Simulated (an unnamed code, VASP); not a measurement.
# TiAg (Ag-Ti stack, (100) layers): VASP beside the unnamed code, part 2 of 2

One calculation is typed for both programs; each brings its own data sets. How far apart do they land? The cell is taken from a series of runs on this material, whose earlier steps may have relaxed, scaled, displaced or heated it; both programs get it as it stands.

VASP 6.6.1 and the unnamed code.

So far: Set-up; the unnamed code: zone-centre phonons, PBEsol.

### Step 3. VASP: zone-centre phonons, PBEsol

Level of this step: PBEsol; plane waves and PAW (Ag, Ti_sv) (VASP).

The same cell, functional, mesh and smearing now go to VASP, with its own data sets.

Lines of VASP's logs that name or quote its potential files are left out.

INCAR

```
SYSTEM = TiAg
PREC = Accurate
ENCUT = 500
EDIFF = 1E-08
NELM = 120
ISMEAR = -1
SIGMA = 0.1
LREAL = .FALSE.
ALGO = Normal
GGA = PS
NBANDS = 17
LASPH = .TRUE.
LORBIT = 11
LWAVE = .FALSE.
LCHARG = .FALSE.
ISIF = 2
IBRION = 8
GGA_COMPAT = .FALSE.
NELMDL = -8
KPAR = 2
```

POSCAR

```
TiAg
1.0
    2.6827777231      0.0000000000      0.0000000000
    0.0000000000      2.6827777231      0.0000000000
    0.0000000000      0.0000000000     27.9332573082
Ag Ti
1 1
Direct
    0.0000000000      0.0000000000      0.1959854728
    0.5000000000      0.5000000000      0.2717949173
```

KPOINTS

```
Automatic mesh
0
Gamma
20 20 1
0 0 0
```

Potentials, in the order of the species: Ag and Ti_sv (PBE family, release 64).

The run is started by

```
mpirun -np 2 vasp_std
```

Numbers of over 12 decimals in the logs are rounded to 6 here.

Output:

```text
[banner, memory and clock lines left out]
running    2 mpi-ranks, on    1 nodes
 distrk:  each k-point on    1 cores,    2 groups
 distr:  one band on    1 cores,    1 groups

 POSCAR found type information on POSCAR AgTi
 POSCAR found :  2 types and       2 ions
|                                                                             |
|               ----> ADVICE to this user running VASP <----                  |
|                                                                             |
|     You enforced a specific xc type in the INCAR file but a different       |
|     [... a line on the potential file left out ...]
|     I HOPE YOU KNOW WHAT YOU ARE DOING!                                     |
|                                                                             |

 LDA part: xc-table for (Slater+PW92), standard interpolation
 POSCAR, INCAR and KPOINTS ok, starting setup
 FFT: planning ... GRIDC
 FFT: planning ... GRID_SOFT
 FFT: planning ... GRID
 WAVECAR not read
 entering main loop
       N       E                     dE             d eps       ncg     rms          rms(c)
DAV:   1     0.142186229324E+03    0.14219E+03   -0.10758E+04  2772   0.103E+03
DAV:   2     0.207503541802E+01   -0.14011E+03   -0.13742E+03  2982   0.268E+02
DAV:   3    -0.110213008772E+02   -0.13096E+02   -0.12916E+02  4126   0.699E+01
DAV:   4    -0.114892547488E+02   -0.46795E+00   -0.46734E+00  2659   0.128E+01
DAV:   5    -0.115072634164E+02   -0.18009E-01   -0.18005E-01  3277   0.214E+00
DAV:   6    -0.115074321405E+02   -0.16872E-03   -0.16872E-03  2707   0.224E-01
DAV:   7    -0.115074393257E+02   -0.71852E-05   -0.71853E-05  3447   0.374E-02
DAV:   8    -0.115074393652E+02   -0.39530E-07   -0.39268E-07  2767   0.303E-03    0.985E+00
DAV:   9    -0.101439005821E+02    0.13635E+01   -0.65925E+00  2561   0.233E+01    0.505E+00
DAV:  10    -0.101290510511E+02    0.14850E-01   -0.39914E+00  2886   0.119E+01    0.235E+00
DAV:  11    -0.999724573414E+01    0.13181E+00   -0.22831E+00  2772   0.984E+00    0.180E+00
DAV:  12    -0.995757257924E+01    0.39673E-01   -0.33181E-01  2660   0.363E+00    0.318E-01
DAV:  13    -0.995658951413E+01    0.98307E-03   -0.99836E-03  2475   0.857E-01    0.120E-01
DAV:  14    -0.995646722458E+01    0.12229E-03   -0.98842E-04  3263   0.260E-01    0.752E-02
[...]
DAV:  23    -0.995768260182E+01   -0.64495E-05   -0.10201E-07  2126   0.144E-03    0.506E-04
DAV:  24    -0.995769790121E+01   -0.15299E-04   -0.96798E-07  2100   0.170E-03    0.197E-04
DAV:  25    -0.995770086556E+01   -0.29644E-05   -0.18419E-07  2238   0.729E-04    0.832E-05
DAV:  26    -0.995770170137E+01   -0.83581E-06   -0.21206E-08  1989   0.309E-04    0.510E-05
DAV:  27    -0.995770199626E+01   -0.29489E-06   -0.93568E-09  2005   0.172E-04    0.202E-05
DAV:  28    -0.995770206144E+01   -0.65183E-07   -0.18001E-09  1808   0.850E-05    0.728E-06
DAV:  29    -0.995770208090E+01   -0.19451E-07   -0.30270E-10  1396   0.396E-05    0.424E-06
DAV:  30    -0.995770208643E+01   -0.55302E-08   -0.31760E-11  1307   0.299E-05
   1 F= -.99577021E+01 E0= -.99105623E+01  d E =-.942796E-01
 Linear response reoptimize wavefunctions to high precision
DAV:   1    -0.995770208792E+01   -0.14957E-08    0.89144E-12  1530   0.201E-05
DAV:   2    -0.995770208794E+01   -0.14552E-10    0.25770E-11  1200   0.840E-06
 Linear response DOF=           4
 Linear response progress:
  Degree of freedom:   1/  4
       N       E                     dE             d eps       ncg     rms          rms(c)
RMM:   1    -0.284405702891E+00   -0.28441E+00   -0.19716E-01  8252   0.301E+00
RMM:   2    -0.283855296221E+00    0.55041E-03   -0.11302E-02  7443   0.633E-01    0.906E-02
RMM:   3    -0.283209715798E+00    0.64558E-03   -0.85795E-04  7998   0.182E-01    0.523E-02
RMM:   4    -0.282807318885E+00    0.40240E-03   -0.59402E-04  7838   0.129E-01    0.111E-02
RMM:   5    -0.282820562875E+00   -0.13244E-04   -0.50585E-05  8595   0.380E-02    0.544E-03
RMM:   6    -0.282763696999E+00    0.56866E-04   -0.11533E-05  9253   0.152E-02    0.118E-03
RMM:   7    -0.282755373516E+00    0.83235E-05   -0.24668E-06  9363   0.646E-03    0.703E-04
RMM:   8    -0.282751054799E+00    0.43187E-05   -0.37393E-07  9260   0.267E-03    0.255E-04
RMM:   9    -0.282747301301E+00    0.37535E-05   -0.24047E-08 10094   0.114E-03    0.630E-05
RMM:  10    -0.282747450716E+00   -0.14941E-06    0.18377E-08  9952   0.487E-04    0.285E-05
RMM:  11    -0.282747507134E+00   -0.56418E-07   -0.90910E-08 10387   0.230E-04    0.174E-05
RMM:  12    -0.282747559984E+00   -0.52850E-07    0.44060E-08 10242   0.112E-04    0.955E-06
RMM:  13    -0.282747623115E+00   -0.63131E-07   -0.21169E-08  9516   0.611E-05    0.286E-06
RMM:  14    -0.282747600128E+00    0.22987E-07    0.11299E-08  9808   0.318E-05    0.212E-06
RMM:  15    -0.282747599986E+00    0.14177E-09   -0.70866E-09 10076   0.183E-05    0.782E-07
 first order change of Fermi-energy  -0.71615E-03
 force on displaced ion       1 direction 1 :  -1.515   0.000   0.000
 Linear response progress:
  Degree of freedom:   2/  4
       N       E                     dE             d eps       ncg     rms          rms(c)
RMM:   1    -0.342840172630E+00   -0.34284E+00   -0.20085E-01  4595   0.326E+00
RMM:   2    -0.342511485214E+00    0.32869E-03   -0.13376E-02  4124   0.709E-01    0.127E-01
RMM:   3    -0.342514744289E+00   -0.32591E-05   -0.16277E-03  3968   0.290E-01    0.114E-01
RMM:   4    -0.342381935669E+00    0.13281E-03   -0.40995E-04  3999   0.153E-01    0.571E-02
RMM:   5    -0.342569296189E+00   -0.18736E-03   -0.23422E-04  4264   0.966E-02    0.160E-02
RMM:   6    -0.342556991865E+00    0.12304E-04   -0.50176E-05  4750   0.438E-02    0.563E-03
RMM:   7    -0.342534231161E+00    0.22761E-04   -0.15013E-05  4779   0.196E-02    0.495E-03
RMM:   8    -0.342482506141E+00    0.51725E-04   -0.27188E-06  4461   0.106E-02    0.934E-04
RMM:   9    -0.342488137522E+00   -0.56314E-05   -0.57329E-07  4931   0.433E-03    0.701E-04
RMM:  10    -0.342482197029E+00    0.59405E-05   -0.24277E-07  5246   0.200E-03    0.209E-04
RMM:  11    -0.342481257741E+00    0.93929E-06   -0.19464E-07  5010   0.105E-03    0.101E-04
RMM:  12    -0.342482403120E+00   -0.11454E-05    0.80835E-08  5101   0.452E-04    0.581E-05
RMM:  13    -0.342483740993E+00   -0.13379E-05   -0.78983E-08  4715   0.415E-04    0.832E-05
RMM:  14    -0.342484234898E+00   -0.49390E-06    0.99132E-08  4862   0.208E-04    0.376E-05
RMM:  15    -0.342484411465E+00   -0.17657E-06   -0.57967E-08  4968   0.154E-04    0.123E-05
RMM:  16    -0.342484389551E+00    0.21914E-07    0.62482E-08  5019   0.796E-05    0.120E-05
RMM:  17    -0.342484316977E+00    0.72574E-07   -0.73551E-08  4903   0.568E-05    0.390E-06
RMM:  18    -0.342484313894E+00    0.30829E-08    0.70602E-09  5090   0.362E-05    0.231E-06
 first order change of Fermi-energy  -0.37172E-01
 force on displaced ion       1 direction 3 :  -0.000   0.000  -4.176
 Linear response progress:
  Degree of freedom:   3/  4
       N       E                     dE             d eps       ncg     rms          rms(c)
RMM:   1    -0.461079639881E+00   -0.46108E+00    0.45764E+01  4185   0.141E+02
RMM:   2    -0.439541675790E+00    0.21538E-01   -0.28164E-01  7195   0.387E+00    0.247E-01
RMM:   3    -0.437389630409E+00    0.21520E-02   -0.22828E-02  7883   0.985E-01    0.108E-01
RMM:   4    -0.438101832680E+00   -0.71220E-03   -0.97556E-03  9132   0.428E-01    0.171E-02
RMM:   5    -0.438877400020E+00   -0.77557E-03   -0.97823E-04  9799   0.148E-01    0.882E-03
RMM:   6    -0.439304933144E+00   -0.42753E-03   -0.22225E-04  9642   0.546E-02    0.508E-03
RMM:   7    -0.439386955653E+00   -0.82023E-04   -0.23147E-05  9708   0.208E-02    0.359E-03
RMM:   8    -0.439506843530E+00   -0.11989E-03   -0.56430E-06  8904   0.105E-02    0.852E-04
RMM:   9    -0.439547008916E+00   -0.40165E-04   -0.11453E-06  9563   0.492E-03    0.126E-03
RMM:  10    -0.439499163202E+00    0.47846E-04   -0.52249E-07  8832   0.296E-03    0.430E-04
RMM:  11    -0.439506085974E+00   -0.69228E-05   -0.50429E-07 10113   0.134E-03    0.189E-04
RMM:  12    -0.439510350369E+00   -0.42644E-05   -0.48437E-07 10079   0.696E-04    0.669E-05
RMM:  13    -0.439512750520E+00   -0.24002E-05   -0.37241E-07 10019   0.424E-04    0.774E-06
RMM:  14    -0.439513322267E+00   -0.57175E-06   -0.22777E-07 10578   0.268E-04    0.137E-05
RMM:  15    -0.439513084115E+00    0.23815E-06   -0.16332E-07 10274   0.178E-04    0.263E-06
RMM:  16    -0.439513174426E+00   -0.90311E-07   -0.14510E-07 10236   0.129E-04    0.213E-06
RMM:  17    -0.439513082802E+00    0.91625E-07   -0.10083E-07  9860   0.997E-05    0.242E-06
RMM:  18    -0.439513160963E+00   -0.78161E-07   -0.83565E-08  9394   0.785E-05    0.720E-07
RMM:  19    -0.439513194983E+00   -0.34020E-07   -0.60138E-08  8891   0.633E-05    0.559E-07
RMM:  20    -0.439513187050E+00    0.79326E-08   -0.50065E-08  7262   0.523E-05    0.470E-07
 first order change of Fermi-energy  -0.93834E-03
 force on displaced ion       2 direction 1 :  -1.537   0.000  -0.003
 Linear response progress:
  Degree of freedom:   4/  4
       N       E                     dE             d eps       ncg     rms          rms(c)
RMM:   1    -0.993828940800E+00   -0.99383E+00    0.13859E+01  2296   0.131E+02
RMM:   2    -0.953730635848E+00    0.40098E-01   -0.28784E-01  3806   0.393E+00    0.259E-01
RMM:   3    -0.953227848421E+00    0.50279E-03   -0.27379E-02  4157   0.107E+00    0.124E-01
RMM:   4    -0.955492706165E+00   -0.22649E-02   -0.17969E-02  4599   0.485E-01    0.411E-02
RMM:   5    -0.956200421030E+00   -0.70771E-03   -0.61925E-04  4372   0.163E-01    0.287E-02
RMM:   6    -0.957291608661E+00   -0.10912E-02   -0.23731E-04  4756   0.755E-02    0.135E-02
RMM:   7    -0.958003490466E+00   -0.71188E-03   -0.20476E-05  4629   0.329E-02    0.752E-03
RMM:   8    -0.957940165099E+00    0.63325E-04   -0.65914E-06  4851   0.177E-02    0.194E-03
RMM:  10    -0.958021334533E+00   -0.21307E-04   -0.13978E-06  5197   0.371E-03    0.298E-04
RMM:  11    -0.958031273113E+00   -0.99386E-05   -0.91581E-07  5175   0.189E-03    0.213E-04
RMM:  12    -0.958025478819E+00    0.57943E-05   -0.11214E-06  5216   0.104E-03    0.109E-04
RMM:  13    -0.958022507949E+00    0.29709E-05   -0.33331E-07  4978   0.749E-04    0.942E-05
RMM:  14    -0.958021144662E+00    0.13633E-05   -0.48915E-07  5191   0.480E-04    0.662E-05
RMM:  15    -0.958023623334E+00   -0.24787E-05   -0.40202E-07  4966   0.394E-04    0.200E-05
[...]
RMM:  19    -0.958023714618E+00   -0.24388E-06   -0.22120E-07  5168   0.143E-04    0.217E-06
RMM:  20    -0.958023765175E+00   -0.50557E-07   -0.19902E-07  5235   0.119E-04    0.184E-06
RMM:  21    -0.958023779342E+00   -0.14167E-07   -0.16394E-07  5120   0.100E-04    0.164E-06
RMM:  22    -0.958023705540E+00    0.73802E-07   -0.13588E-07  5007   0.855E-05    0.122E-06
RMM:  23    -0.958023731915E+00   -0.26375E-07   -0.12732E-07  5173   0.736E-05    0.101E-06
RMM:  24    -0.958023753052E+00   -0.21137E-07   -0.11033E-07  4648   0.644E-05    0.619E-07
RMM:  25    -0.958023772372E+00   -0.19320E-07   -0.93067E-08  4373   0.581E-05    0.390E-07
RMM:  26    -0.958023767548E+00    0.48239E-08   -0.85025E-08  2926   0.509E-05    0.309E-07
 first order change of Fermi-energy   0.38295E-01
 force on displaced ion       2 direction 3 :   0.000  -0.000  -4.158
 Linear response finished
```

Parts of OUTCAR (step 3):

```text
ion  position               nearest neighbor table
   1  0.000  0.000  0.196-   2 2.84   2 2.84   2 2.84   2 2.84
   2  0.500  0.500  0.272-   1 2.84   1 2.84   1 2.84   1 2.84

  LATTYP: Found a simple tetragonal cell.
 ALAT       =     2.6827777231
 C/A-ratio  =    10.4120654752

 Subroutine GETGRP returns: Found  8 space group operations
 (whereof  8 operations were pure point group operations)

The static configuration has the point symmetry C_4v.

 Found     66 irreducible k-points:

   k-points           NKPTS =     66   k-points in BZ     NKDIM =     66   number of bands    NBANDS=     17

   dimension x,y,z NGX =    20 NGY =   20 NGZ =  210
   dimension x,y,z NGXF=    40 NGYF=   40 NGZF=  420

   ENCUT  =  500.0 eV  36.75 Ry    6.06 a.u.   4.89  4.89 50.93*2*pi/ulx,y,z

   NELECT =      23.0000    total number of electrons

 k-points in reciprocal lattice and weights: Automatic mesh
   0.00000000  0.00000000  0.00000000       0.003
   0.05000000  0.00000000  0.00000000       0.010
   0.10000000  0.00000000  0.00000000       0.010
   0.15000000  0.00000000  0.00000000       0.010
   0.20000000  0.00000000  0.00000000       0.010
   0.25000000  0.00000000  0.00000000       0.010
   0.30000000  0.00000000  0.00000000       0.010
   0.35000000  0.00000000  0.00000000       0.010
   0.40000000  0.00000000  0.00000000       0.010
[...]
0.50000000  0.45000000  0.00000000       0.010
   0.50000000  0.50000000  0.00000000       0.003

 average (electrostatic) potential at core
       1 -81.4094       2 -82.5203

  Total       -0.0249765     -0.0249765      0.0211261      0.0000000     -0.0000000      0.0000000
  in kB       -0.1990449     -0.1990449      0.1683599      0.0000000     -0.0000000      0.0000000
  external PRESSURE =      -0.0765766 kB  Pullay stress =       0.0000000 kB

  energy-cutoff  :      500.00
  volume of cell :      201.04
      direct lattice vectors                 reciprocal lattice vectors
     2.682777723  0.000000000  0.000000000     0.372747989  0.000000000  0.000000000
     0.000000000  2.682777723  0.000000000     0.000000000  0.372747989  0.000000000
     0.000000000  0.000000000 27.933257308     0.000000000  0.000000000  0.035799620

 POSITION                                       TOTAL-FORCE (eV/Angst)
 -----------------------------------------------------------------------------------
      0.00000      0.00000      5.47451         0.000000      0.000000     -0.017385
      1.34139      1.34139      7.59212         0.000000     -0.000000      0.017385
 -----------------------------------------------------------------------------------
    total drift:                                0.000000      0.000000      0.000732

 Eigenvectors and eigenvalues of the dynamical matrix
 ----------------------------------------------------

   1 f  =    5.539458 THz    34.805440 2PiTHz  184.776424 cm-1    22.909347 meV
             X         Y         Z           dx          dy          dz
      0.000000  0.000000  5.474513     0.000000    0.000000   -0.555299
      1.341389  1.341389  7.592117     0.000000    0.000000    0.831651

   2 f  =    3.358141 THz    21.099825 2PiTHz  112.015543 cm-1    13.888151 meV
             X         Y         Z           dx          dy          dz
      0.000000  0.000000  5.474513     0.542683   -0.099349    0.000000
      1.341389  1.341389  7.592117    -0.820407    0.150191    0.000000

   3 f  =    3.358141 THz    21.099825 2PiTHz  112.015543 cm-1    13.888151 meV
             X         Y         Z           dx          dy          dz
      0.000000  0.000000  5.474513     0.099349    0.542683    0.000000
      1.341389  1.341389  7.592117    -0.150191   -0.820407    0.000000

   4 f/i=    0.005624 THz     0.035334 2PiTHz    0.187580 cm-1     0.023257 meV
             X         Y         Z           dx          dy          dz
      0.000000  0.000000  5.474513     0.000000    0.000000    0.831651
      1.341389  1.341389  7.592117     0.000000    0.000000    0.555299

   5 f/i=    0.011096 THz     0.069716 2PiTHz    0.370112 cm-1     0.045888 meV
             X         Y         Z           dx          dy          dz
      0.000000  0.000000  5.474513    -0.433685   -0.712420    0.000000
      1.341389  1.341389  7.592117    -0.286874   -0.471252    0.000000

   6 f/i=    0.011096 THz     0.069716 2PiTHz    0.370112 cm-1     0.045888 meV
             X         Y         Z           dx          dy          dz
      0.000000  0.000000  5.474513    -0.712420    0.433685    0.000000
      1.341389  1.341389  7.592117    -0.471252    0.286874    0.000000

 ELASTIC MODULI CONTR FROM IONIC RELAXATION (kBar)
 Direction    XX          YY          ZZ          XY          YZ          ZX
 --------------------------------------------------------------------------------
 XX         -46.8684    -46.8684    -83.4785      0.0000      0.0000      0.0000
 YY         -46.8684    -46.8684    -83.4785      0.0000      0.0000      0.0000
 ZZ         -83.4785    -83.4785   -148.6859      0.0000      0.0000      0.0000
 XY           0.0000      0.0000      0.0000      0.0000      0.0000      0.0000
 YZ           0.0000      0.0000      0.0000      0.0000    -54.3755      0.0000
 ZX           0.0000      0.0000      0.0000      0.0000      0.0000    -49.0062
 --------------------------------------------------------------------------------
```

This run has no spin polarisation. Its electron count is odd, so without a moment it is a metal by construction.

### Step 4. Differences

Known differences besides the potentials themselves: the unnamed code cuts the interaction across the vacuum, VASP repeats the sheet without a dipole correction; the data sets hold 31 valence electrons in the unnamed code (on its default PAW (the set named soft_2) files) and 23 in VASP; the cutoff is 420 eV in the unnamed code and 500 eV in VASP; the unnamed code makes its cores anew for this functional, VASP keeps those of its PBE data sets. Total energies have different zeros and are not compared.

Compared:

| quantity | unnamed code | VASP | difference |
| --- | --- | --- | --- |
| optical mode 1 to 2 (cm⁻¹) | 112.8 | 112.0 | +0.67 % |
| optical mode 3 (cm⁻¹) | 185.1 | 184.8 | +0.20 % |

Modes are paired by rising frequency, not by their patterns, so a pair may set unlike modes beside each other; they are those without the splitting of longitudinal modes. Where the cell holds vacuum, a pressure given here is an average over it and none of the material.

### Step 5. Results

* r.m.s. difference of the optical zone-centre modes, each program's sorted by frequency (zone-centre phonons, PBEsol): 0.65 cm⁻¹
* difference in optical mode 1 to 2 (zone-centre phonons, PBEsol): +0.7 %

In words: The r.m.s. difference of the optical zone-centre modes, each program's sorted by frequency is 0.65 cm⁻¹ (zone-centre phonons, PBEsol). The data sets hold unlike numbers of valence electrons (31 in the unnamed code and 23 in VASP), so part of the differences may come from the potentials. Among the rows given in per cent, the largest difference of the zone-centre phonons, PBEsol pair is in optical mode 1 to 2, +0.7 %. Such differences can come from data sets, numerical settings and the points named under the comparisons, not from the functional's error against experiment.

[Lines on the potential files, build, host, timing and source positions are cut from VASP's logs without a mark.]

[Logs are printed without paths, hosts, clocks, repeated set-up lines and the standing remarks that a program may print on its own settings, such as how far it seeks lower states.]

[Hosts, paths, dates, database ids (printed as entryN), source tags and the programs' standing remarks are cut or masked in the printed files.]

[VASP runs that did not converge can be left out without a line of their own.]
